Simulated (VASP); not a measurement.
Calculation: PBE GGA, VASP's PBE PAW potentials (set 64) (plane waves; VASP 6.6.1).

VASP ran on this input.

### INCAR
```
ALGO = Normal
DIPOL = 0.5 0.5 0.5
EDIFF = 1E-6
ENCUT = 450
GGA = PE
IDIPOL = 3
ISMEAR = 1
LASPH = .True.
LCHARG = .False.
LDIPOL = .True.
LMAXMIX = 6
LORBIT = 11
LREAL = Auto
LVHAR = .True.
LWAVE = .False.
NELM = 100
NELMIN = 4
PREC = Normal
SIGMA = 0.1
SYMPREC = 1E-4
SYSTEM = Si on CeO2
```

File POSCAR:
```
Si on CeO2
1
    3.8402970000     0.0000000000     0.0000000000
   -1.9201480000     3.3257950000     0.0000000000
    0.0000000000     0.0000000000    32.0637380000
O Ce Si
6 3 6
Direct
  0.6666670000   0.3333330000   0.2342038848
  0.3333330000   0.6666670000   0.3311775643
  0.0000000000   0.0000000000   0.2831516289
  0.0000000000   0.0000000000   0.4288458036
  0.6666670000   0.3333330000   0.3800559639
  0.3333330000   0.6666670000   0.4779905152
  0.3333330000   0.6666670000   0.2566294665
  0.0000000000   0.0000000000   0.3554839526
  0.6666670000   0.3333330000   0.4530281193
  0.0000000000   0.0000000000   0.5703688803
  0.3333330000   0.6666670000   0.5461241858
  0.6666670000   0.3333330000   0.6684479228
  0.0000000000   0.0000000000   0.6439692465
  0.3333330000   0.6666670000   0.7662417959
  0.6666670000   0.3333330000   0.7418200697
```

### KPOINTS
```
Automatic mesh
0
Gamma
  7 7 1
0 0 0
```

POTCAR, in this order: O Ce Si (PBE.64 set). Program: vasp_std. Read from the step before: WAVECAR.

Output of the run:

File OUTCAR:
```
 ion  position               nearest neighbor table
   1  0.667  0.333  0.234-   7 2.33   7 2.33   7 2.33
   2  0.333  0.667  0.331-   8 2.35   8 2.35   8 2.35   7 2.39
   3  0.000  0.000  0.283-   8 2.32   7 2.37   7 2.37   7 2.37
   4  0.000  0.000  0.429-   9 2.35   9 2.35   9 2.35   8 2.35
   5  0.667  0.333  0.380-   9 2.34   8 2.35   8 2.35   8 2.35
   6  0.333  0.667  0.478-  11 2.18   9 2.36   9 2.36   9 2.36
   7  0.333  0.667  0.257-   1 2.33   1 2.33   1 2.33   3 2.37   3 2.37   3 2.37   2 2.39
   8  0.000  0.000  0.355-   3 2.32   2 2.35   2 2.35   2 2.35   4 2.35   5 2.35   5 2.35   5 2.35
  LATTYP: Found a hexagonal cell.
 ALAT       =     3.8402970000
 C/A-ratio  =     8.3492860057
 Subroutine PRICEL returns:
 Original cell was already a primitive cell.
 Subroutine GETGRP returns: Found  6 space group operations
The static configuration has the point symmetry C_3v.
The dynamic configuration has the point symmetry C_3v.
 Subroutine INISYM returns: Found  6 space group operations
 Subroutine IBZKPT returns following result:
 Found      8 irreducible k-points:

 Following reciprocal coordinates:
            Coordinates               Weight
  0.000000  0.000000  0.000000      1.000000
  0.142857 -0.000000  0.000000      6.000000
  0.285714  0.000000  0.000000      6.000000
  0.428571  0.000000  0.000000      6.000000
  0.142857  0.142857  0.000000      6.000000
  0.285714  0.142857  0.000000     12.000000
  0.428571  0.142857  0.000000      6.000000
  0.285714  0.285714  0.000000      6.000000
   k-points           NKPTS =      8   k-points in BZ     NKDIM =      8   number of bands    NBANDS=     57
   number of dos      NEDOS =    301   number of ions     NIONS =     15
   total plane-waves  NPLWV =  67200
   dimension x,y,z NGX =    20 NGY =   20 NGZ =  168
   dimension x,y,z NGXF=    40 NGYF=   40 NGZF=  336
   ions per type =               6   3   6
   PREC   = normal    normal or accurate (medium, high low for compatibility)
   ISTART =      1    job   : 0-new  1-cont  2-samecut
   ICHARG =      0    charge: 1-file 2-atom 10-const
   ISPIN  =      1    spin polarized calculation?
   LNONCOLLINEAR =      F non collinear calculations
   LSORBIT =      F    spin-orbit coupling
   INIWAV =      1    electr: 0-lowe 1-rand  2-diag
   ENCUT  =  450.0 eV  33.07 Ry    5.75 a.u.   6.64  6.64 55.46*2*pi/ulx,y,z
   NELM   =    100;   NELMIN=  4; NELMDL=  0     # of ELM steps
   EDIFF  = 0.1E-05   stopping-criterion for ELM
   LREAL  =      T    real-space projection
   NLSPLINE    = F    spline interpolate recip. space projectors
   LMAXMIX     =    6 max onsite mixed and CHGCAR
   VOSKOWN=      0    Vosko Wilk Nusair interpolation
   EDIFFG = 0.1E-04   stopping-criterion for IOM
   NSW    =      0    number of steps for IOM
   NBLOCK =      1;   KBLOCK =      1    inner block; outer block
   IBRION =     -1    ionic relax: 0-MD 1-quasi-New 2-CG
   NFREE  =      0    steps in history (QN), initial steepest desc. (CG)
   ISIF   =      2    stress and relaxation
   ISYM   =      2    0-nonsym 1-usesym 2-fastsym
   TEIN   =    0.0    initial temperature
   TEBEG  =    0.0;   TEEND  =   0.0 temperature during run
   SMASS  =  -3.00    Nose mass-parameter (am)
   PSTRESS=    0.0 pullay stress
   NELECT =      96.0000    total number of electrons
   EFERMI =   0.00;   METHOD = LEGACY
   ISMEAR =     1;   SIGMA  =   0.10  broadening in eV -4-tet -1-fermi 0-gaus
   IALGO  =     38    algorithm
   LDIAG  =      T    sub-space diagonalisation (order eigenvalues)
   IMIX   =      4    mixing-type and parameters
     AMIX     =   0.40;   BMIX     =  1.00
     AMIX_MAG =   1.60;   BMIX_MAG =  1.00
     AMIN     =   0.10
   GGA     = PE    functional components
   VOSKOWN =     0    Vosko Wilk Nusair interpolation
   LHFCALC =     F    Hartree Fock is set to
   LHFONE  =     F    Hartree Fock one center treatment
...
```

OSZICAR:
```
       N       E                     dE             d eps       ncg     rms          rms(c)
DAV:   1    -0.108479917051E+03   -0.10848E+03   -0.66747E-02  1576   0.982E-01    0.481E+00
DAV:   2    -0.131504972176E+03   -0.23025E+02   -0.17105E+02  1500   0.428E+01    0.247E+01
DAV:   3    -0.111011589556E+03    0.20493E+02   -0.38244E+02  1416   0.421E+01    0.484E+01
DAV:   4    -0.111197363764E+03   -0.18577E+00   -0.81197E+01  1420   0.354E+01    0.105E+01
DAV:   5    -0.109966219819E+03    0.12311E+01   -0.97679E+00  1480   0.141E+01    0.130E+01
DAV:   6    -0.109666490549E+03    0.29973E+00   -0.37797E+00  1488   0.511E+00    0.600E+00
DAV:   7    -0.108572550510E+03    0.10939E+01   -0.20873E+00  1464   0.822E+00    0.353E+00
DAV:   8    -0.108496671103E+03    0.75879E-01   -0.53835E-01  1416   0.358E+00    0.266E+00
DAV:   9    -0.108458617925E+03    0.38053E-01   -0.12226E-01  1576   0.152E+00    0.213E+00
DAV:  10    -0.108426318191E+03    0.32300E-01   -0.67265E-02  1544   0.116E+00    0.148E+00
DAV:  11    -0.108467327165E+03   -0.41009E-01   -0.36741E-01  1664   0.188E+00    0.435E+00
DAV:  12    -0.108406768050E+03    0.60559E-01   -0.14082E-01  1424   0.150E+00    0.124E+00
DAV:  13    -0.108405935916E+03    0.83213E-03   -0.51191E-02  1640   0.568E-01    0.642E-01
DAV:  14    -0.108409104319E+03   -0.31684E-02   -0.17891E-02  1424   0.461E-01    0.834E-01
DAV:  15    -0.108406394861E+03    0.27095E-02   -0.32572E-03  1352   0.223E-01    0.695E-01
DAV:  16    -0.108405053319E+03    0.13415E-02   -0.71079E-04  1560   0.125E-01    0.647E-01
DAV:  17    -0.108404632286E+03    0.42103E-03   -0.32839E-04  1464   0.973E-02    0.699E-01
DAV:  18    -0.108403574309E+03    0.10580E-02   -0.52991E-04  1447   0.969E-02    0.501E-01
DAV:  19    -0.108402115616E+03    0.14587E-02   -0.14413E-03  1448   0.153E-01    0.229E-01
DAV:  20    -0.108402655211E+03   -0.53959E-03   -0.46041E-04  1542   0.111E-01    0.395E-01
DAV:  21    -0.108402134043E+03    0.52117E-03   -0.95507E-04  1424   0.119E-01    0.274E-01
DAV:  22    -0.108402006020E+03    0.12802E-03   -0.12075E-04  1511   0.473E-02    0.250E-01
DAV:  23    -0.108401963029E+03    0.42992E-04   -0.31867E-04  1392   0.616E-02    0.174E-01
DAV:  24    -0.108401935950E+03    0.27079E-04   -0.43850E-05  1360   0.294E-02    0.176E-01
DAV:  25    -0.108401888962E+03    0.46988E-04    0.52359E-06  1192   0.184E-02    0.154E-01
DAV:  26    -0.108401841551E+03    0.47411E-04    0.27559E-06  1048   0.198E-02    0.120E-01
DAV:  27    -0.108401797988E+03    0.43563E-04   -0.26821E-05  1528   0.324E-02    0.810E-02
DAV:  28    -0.108401769077E+03    0.28912E-04   -0.45604E-05  1496   0.369E-02    0.316E-02
DAV:  29    -0.108401792628E+03   -0.23552E-04   -0.34439E-05  1392   0.288E-02    0.111E-01
DAV:  30    -0.108401765504E+03    0.27124E-04    0.24580E-06  1200   0.182E-02    0.659E-02
DAV:  31    -0.108401766735E+03   -0.12305E-05    0.20184E-05   888   0.842E-03    0.742E-02
DAV:  32    -0.108401752243E+03    0.14492E-04    0.41792E-06  1360   0.170E-02    0.254E-02
DAV:  33    -0.108401749933E+03    0.23096E-05    0.24326E-05   848   0.760E-03    0.112E-02
DAV:  34    -0.108401748662E+03    0.12714E-05    0.25122E-05   768   0.725E-03    0.258E-02
DAV:  35    -0.108401744747E+03    0.39143E-05    0.24991E-05   776   0.616E-03    0.141E-02
DAV:  36    -0.108401742452E+03    0.22952E-05    0.25452E-05   672   0.451E-03    0.163E-02
DAV:  37    -0.108401739053E+03    0.33988E-05    0.27480E-05   672   0.559E-03    0.730E-03
DAV:  38    -0.108401736461E+03    0.25919E-05    0.26857E-05   672   0.360E-03    0.928E-03
DAV:  39    -0.108401734076E+03    0.23856E-05    0.22441E-05   640   0.350E-03    0.720E-03
DAV:  40    -0.108401731841E+03    0.22346E-05    0.29522E-05   672   0.567E-03    0.228E-02
DAV:  41    -0.108401729682E+03    0.21588E-05    0.20625E-05   640   0.285E-03    0.235E-02
DAV:  42    -0.108401727266E+03    0.24165E-05    0.17472E-05   576   0.305E-03    0.183E-02
DAV:  43    -0.108401725604E+03    0.16621E-05    0.14773E-05   624   0.200E-03    0.153E-02
DAV:  44    -0.108401723936E+03    0.16679E-05    0.15220E-05   664   0.218E-03    0.128E-02
DAV:  45    -0.108401722969E+03    0.96731E-06    0.11602E-05   600   0.226E-03    0.154E-02
DAV:  46    -0.108401722013E+03    0.95592E-06    0.87876E-06   736   0.330E-03
   1 F= -.10840172E+03 E0= -.10841329E+03  d E =0.347159E-01
```

**OUTCAR**
```
------------------------ aborting loop because EDIFF is reached ----------------------------------------
  FORCE on cell =-STRESS in cart. coord.  units (eV):
  Direction    XX          YY          ZZ          XY          YZ          ZX
  --------------------------------------------------------------------------------------
  Total       -0.2545325     -0.2545326     -3.0932479     -0.0000000     -0.0000000     -0.0000000
  in kB       -0.9958168     -0.9958169    -12.1018251     -0.0000001     -0.0000000     -0.0000000
  external PRESSURE =      -4.6978196 kB  Pullay stress =       0.0000000 kB
  volume of cell :      409.52
      direct lattice vectors                 reciprocal lattice vectors
     3.840297000  0.000000000  0.000000000     0.260396527  0.150339955  0.000000000
    -1.920148000  3.325795000  0.000000000     0.000000000  0.300679988  0.000000000
     0.000000000  0.000000000 32.063738000     0.000000000  0.000000000  0.031187880
 POSITION                                       TOTAL-FORCE (eV/Angst)
 -----------------------------------------------------------------------------------
      1.92015      1.10860      7.50945         0.000000     -0.000000     -0.385296
     -0.00000      2.21720     10.61879         0.000000     -0.000000     -0.240933
      0.00000      0.00000      9.07890        -0.000000      0.000000     -0.383589
      0.00000      0.00000     13.75040         0.000000      0.000000      0.521754
      1.92015      1.10860     12.18601        -0.000000      0.000000      0.591232
     -0.00000      2.21720     15.32616         0.000000      0.000000      2.654816
     -0.00000      2.21720      8.22850         0.000000      0.000000      0.798393
      0.00000      0.00000     11.39814         0.000000      0.000000     -0.476325
      1.92015      1.10860     14.52577        -0.000000      0.000000     -1.600266
      0.00000      0.00000     18.28816        -0.000000      0.000000     -0.378524
     -0.00000      2.21720     17.51078         0.000000      0.000000     -1.253276
      1.92015      1.10860     21.43294         0.000000      0.000000     -0.147987
      0.00000      0.00000     20.64806        -0.000000      0.000000      0.208794
     -0.00000      2.21720     24.56858        -0.000000      0.000000     -0.495737
      1.92015      1.10860     23.78552         0.000000      0.000000      0.586942
 -----------------------------------------------------------------------------------
    total drift:                               -0.000076     -0.000179      0.001865
  FREE ENERGIE OF THE ION-ELECTRON SYSTEM (eV)
  ---------------------------------------------------
  free  energy   TOTEN  =      -108.4017220128 eV

  energy  without entropy=     -108.4364378765  energy(sigma->0) =     -108.41329397

 total charge

# of ion       s       p       d       f       tot
--------------------------------------------------
    1        1.586   3.394   0.000   0.000   4.980
    2        1.585   3.438   0.000   0.000   5.023
    3        1.587   3.431   0.000   0.000   5.018
    4        1.586   3.450   0.000   0.000   5.035
    5        1.585   3.446   0.000   0.000   5.031
    6        1.588   3.410   0.000   0.000   4.998
    7        2.009   5.787   0.834   0.971   9.600
    8        2.014   5.811   0.881   0.966   9.672
    9        2.021   5.789   0.824   1.037   9.671
   10        0.756   0.926   0.000   0.000   1.682
   11        0.771   0.835   0.000   0.000   1.606
   12        0.768   0.909   0.000   0.000   1.677
   13        0.767   0.919   0.000   0.000   1.686
   14        0.803   0.847   0.000   0.000   1.651
   15        0.754   0.918   0.000   0.000   1.671
--------------------------------------------------
tot         20.180  43.309   2.538   2.973  69.000
```
(Selected blocks of OUTCAR.)

This is a single-point run with the atoms held fixed. The interface is not relaxed: forces reach 2.65 eV/Å.  At this cut-off the stress carries a Pulay error, which pulls relaxed volumes low.

The cell is a stack of two materials on one in-plane lattice. The run is not spin-polarised, so no magnetic state was tried.
